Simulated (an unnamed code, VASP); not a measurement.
# CdO in two plane-wave programs, part 2 of 2

One calculation is typed for both programs; each brings its own data sets. How far apart do they land? The cell is taken from a series of runs on this material, whose earlier steps may have relaxed, scaled, displaced or heated it; both programs get it as it stands.

VASP 6.6.1 and the unnamed code.

So far. Step 2 (unnamed code: single point, HSE06): The run ends at a pressure of 4.65 GPa.

## 3. VASP: single point, HSE06

Level of this step: HSE06; plane waves and PAW (Cd, O) (VASP).

The same cell, functional, mesh and smearing now go to VASP, with its own data sets.

Lines of VASP's logs that name or quote its potential files are left out.

The run reads the wave functions of an earlier VASP run, which isn't shown here.

File INCAR:

```
SYSTEM = CdO
PREC = Accurate
ENCUT = 520
EDIFF = 1E-06
NELM = 100
ISMEAR = -1
SIGMA = 0.02
LREAL = .FALSE.
ALGO = Normal
LHFCALC = .TRUE.
AEXX = 0.25
GGA = PE
HFSCREEN = 0.208
LASPH = .TRUE.
NBANDS = 15
PRECFOCK = Fast
LORBIT = 11
LWAVE = .FALSE.
LCHARG = .FALSE.
KPAR = 8
ISIF = 2
```

File POSCAR:

```
CdO
1.0
    0.0000000000      2.3295417155      2.3295417155
    2.3295417155      0.0000000000      2.3295417155
    2.3295417155      2.3295417155      0.0000000000
Cd O
1 1
Direct
    0.0000000000      0.0000000000      0.0000000000
    0.5000000000      0.5000000000      0.5000000000
```

File KPOINTS:

```
Automatic mesh
0
Gamma
7 7 7
0 0 0
```

The projector-augmented-wave data sets are Cd and O (PBE family, release 64).

Started as:

```console
> mpirun -np 8 vasp_std
```

Numbers of over 12 decimals in the logs are rounded to 6 here.

What it wrote:

```text
[banner, memory and clock lines left out]
running    8 mpi-ranks, on    1 nodes
 distrk:  each k-point on    1 cores,    8 groups
 distr:  one band on    1 cores,    1 groups

 POSCAR found type information on POSCAR CdO
 POSCAR found :  2 types and       2 ions
|                                                                             |
|           W    W    AA    RRRRR   N    N  II  N    N   GGGG   !!!           |
|           W    W   A  A   R    R  NN   N  II  NN   N  G    G  !!!           |
|           W    W  A    A  R    R  N N  N  II  N N  N  G       !!!           |
|           W WW W  AAAAAA  RRRRR   N  N N  II  N  N N  G  GGG   !            |
|           WW  WW  A    A  R   R   N   NN  II  N   NN  G    G                |
|           W    W  A    A  R    R  N    N  II  N    N   GGGG   !!!           |
|                                                                             |
|     For optimal performance we recommend to set                             |
|       NCORE = 2 up to number-of-cores-per-socket                            |
|     NCORE specifies how many cores store one orbital (NPAR=cpu/NCORE).      |
|     This setting can greatly improve the performance of VASP for DFT.       |
|     The default, NCORE=1 might be grossly inefficient on modern             |
|     multi-core architectures or massively parallel machines. Do your        |
|     Unfortunately you need to use the default for GW and RPA                |
|     calculations (for HF NCORE is supported but not extensively tested      |
|     yet).                                                                   |
|                                                                             |

 LDA part: xc-table for (Slater+PW92), standard interpolation
 found WAVECAR, reading the header
 POSCAR, INCAR and KPOINTS ok, starting setup
 FFT: planning ... GRIDC
 FFT: planning ... GRID_SOFT
 FFT: planning ... GRID
 reading WAVECAR
 the WAVECAR file was read successfully
 initial charge from wavefunction
 entering main loop
       N       E                     dE             d eps       ncg     rms          rms(c)
DAV:   1    -0.997654120798E+01   -0.99765E+01   -0.40683E-01   621   0.672E+00    0.136E+00
DAV:   2    -0.997993887793E+01   -0.33977E-02   -0.30378E-02   677   0.194E+00    0.850E-01
DAV:   3    -0.997784793668E+01    0.20909E-02   -0.36859E-03   754   0.719E-01    0.517E-01
DAV:   4    -0.997749416239E+01    0.35377E-03   -0.43165E-04   740   0.321E-01    0.313E-01
DAV:   5    -0.997735612776E+01    0.13803E-03   -0.12229E-04   649   0.143E-01    0.186E-01
DAV:   6    -0.997731446378E+01    0.41664E-04   -0.21034E-05   642   0.482E-02    0.111E-01
DAV:   7    -0.997730009577E+01    0.14368E-04   -0.49301E-06   663   0.266E-02    0.666E-02
DAV:   8    -0.997729578188E+01    0.43139E-05   -0.20821E-06   656   0.170E-02    0.401E-02
DAV:   9    -0.997729436455E+01    0.14173E-05   -0.66788E-07   370   0.982E-03    0.242E-02
DAV:  10    -0.997729388713E+01    0.47742E-06   -0.25437E-07   377   0.604E-03
   1 F= -.99772939E+01 E0= -.99772939E+01  d E =-.186345E-10
```

Parts of OUTCAR (step 3):

```text
ion  position               nearest neighbor table
   1  0.000  0.000  0.000-   2 2.33   2 2.33   2 2.33   2 2.33   2 2.33   2 2.33
   2  0.500  0.500  0.500-   1 2.33   1 2.33   1 2.33   1 2.33   1 2.33   1 2.33

  LATTYP: Found a face centered cubic cell.
 ALAT       =     4.6590834310

 Subroutine GETGRP returns: Found 48 space group operations
 (whereof 48 operations were pure point group operations)

The static configuration has the point symmetry O_h .

 Found     20 irreducible k-points:

   k-points           NKPTS =     20   k-points in BZ     NKDIM =    343   number of bands    NBANDS=     15

   dimension x,y,z NGX =    28 NGY =   28 NGZ =   28
   dimension x,y,z NGXF=    56 NGYF=   56 NGZF=   56

   ENCUT  =  520.0 eV  38.22 Ry    6.18 a.u.   6.13  6.13  6.13*2*pi/ulx,y,z

   NELECT =      18.0000    total number of electrons

 k-points in reciprocal lattice and weights: Automatic mesh
   0.00000000  0.00000000  0.00000000       0.003
   0.14285714  0.00000000  0.00000000       0.023
   0.28571429  0.00000000  0.00000000       0.023
   0.42857143  0.00000000  0.00000000       0.023
   0.14285714  0.14285714  0.00000000       0.017
   0.28571429  0.14285714  0.00000000       0.070
   0.42857143  0.14285714  0.00000000       0.070
  -0.42857143  0.14285714  0.00000000       0.070
  -0.28571429  0.14285714  0.00000000       0.070
[...]
-0.42857143  0.42857143  0.14285714       0.070
  -0.28571429  0.42857143  0.14285714       0.070

  exchange ACFDT corr.  =         0.00000000  see jH, gK, PRB 81, 115126

 average (electrostatic) potential at core
       1 -31.0320       2 -65.5374

 E-fermi :   1.6116

 k-point     1 :       0.0000    0.0000    0.0000
  band No.  band energies     occupation
    ...
      5      -6.0307      2.00000
      6      -6.0307      2.00000
      7      -0.2192      2.00000
      8      -0.2192      2.00000
      9      -0.2191      2.00000
     10       2.1869      0.00000
     11      17.8567      0.00000
     12      20.2152      0.00000
     13      20.2152      0.00000
     14      20.2152      0.00000
    ...

 k-point     2 :       0.1429    0.0000    0.0000
  band No.  band energies     occupation
    ...
      5      -6.1155      2.00000
      6      -6.1155      2.00000
      7      -1.4457      2.00000
      8       0.0733      2.00000
      9       0.0734      2.00000
     10       3.7358      0.00000
     11      15.7400      0.00000
     12      18.9579      0.00000
     13      18.9579      0.00000
     14      19.8184      0.00000
    ...

 k-point     3 :       0.2857    0.0000    0.0000
  band No.  band energies     occupation
    ...
      5      -5.9302      2.00000
      6      -5.9302      2.00000
      7      -2.5947      2.00000
      8       0.6923      2.00000
      9       0.6923      2.00000
     10       5.8061      0.00000
     11      12.6988      0.00000
     12      16.7446      0.00000
     13      16.7446      0.00000
     14      20.2202      0.00000
    ...

  Total        1.0252610      1.0252610      1.0252610      0.0000000     -0.0000000      0.0000000
  in kB       64.9686059     64.9686059     64.9686059      0.0000000     -0.0000000      0.0000000
  external PRESSURE =      64.9686059 kB  Pullay stress =       0.0000000 kB

  energy-cutoff  :      520.00
  volume of cell :       25.28
      direct lattice vectors                 reciprocal lattice vectors
     0.000000000  2.329541715  2.329541715    -0.214634491  0.214634491  0.214634491
     2.329541715  0.000000000  2.329541715     0.214634491 -0.214634491  0.214634491
     2.329541715  2.329541715  0.000000000     0.214634491  0.214634491 -0.214634491

 POSITION                                       TOTAL-FORCE (eV/Angst)
 -----------------------------------------------------------------------------------
      0.00000      0.00000      0.00000        -0.000000      0.000000     -0.000000
      2.32954      2.32954      2.32954         0.000000     -0.000000      0.000000
 -----------------------------------------------------------------------------------
    total drift:                               -0.000000      0.000000      0.000000

  FREE ENERGIE OF THE ION-ELECTRON SYSTEM (eV)
  ---------------------------------------------------
  free  energy   TOTEN  =        -9.9772938871 eV

  energy  without entropy=       -9.9772938871  energy(sigma->0) =       -9.97729389

 total charge
# of ion       s       p       d       tot
------------------------------------------
    1        0.306   0.262   9.698  10.266
    2        1.570   3.418   0.000   4.987
--------------------------------------------------
tot          1.876   3.679   9.698  15.253

[... 3 further parts left out ...]
```

The run ends at a pressure of 6.50 GPa.

## 4. Comparison

Known differences besides the potentials themselves: exact exchange at q = 0 is treated differently, which shows on coarse meshes; VASP keeps PBE cores, the unnamed code makes them for the functional; the data sets hold 26 valence electrons in the unnamed code (on its PAW soft_1 files) and 18 in VASP; the cutoff is 600 eV in the unnamed code and 520 eV in VASP; VASP takes a coarser grid for exact exchange (PRECFOCK = Fast). Total energies have different zeros and are not compared.

The two programs side by side:

```
              quantity  unnamed  VASP  difference
        pressure (GPa)    4.65   6.50       -1.85
gap on the k mesh (eV)   1.045  1.018      +0.028
```

A gap on the mesh is an upper bound, since the band edges may lie between its points.

## 5. Summary of results

```yaml
difference_in_pressure_single_point_hse06: -1.8 GPa
```

**Reading.** The difference in pressure is -1.8 GPa (single point, HSE06), beyond the 1 GPa picked in this series as the mark of a large difference. The data sets hold unlike numbers of valence electrons (26 in the unnamed code and 18 in VASP), so part of the differences may come from the potentials. What causes the difference of the single point, HSE06 pair stays open here. How closely two codes agree says nothing of how well the functional describes the real material.

[Lines on the potential files, build, host, timing and source positions are cut from VASP's logs without a mark.]

[Logs are printed without paths, hosts, clocks, repeated set-up lines and the standing remarks that a program may print on its own settings, such as how far it seeks lower states.]

[Hosts, paths, dates, database ids (printed as entryN), source tags and the programs' standing remarks are cut or masked in the printed files.]

[VASP runs that did not converge can be left out without a line of their own.]
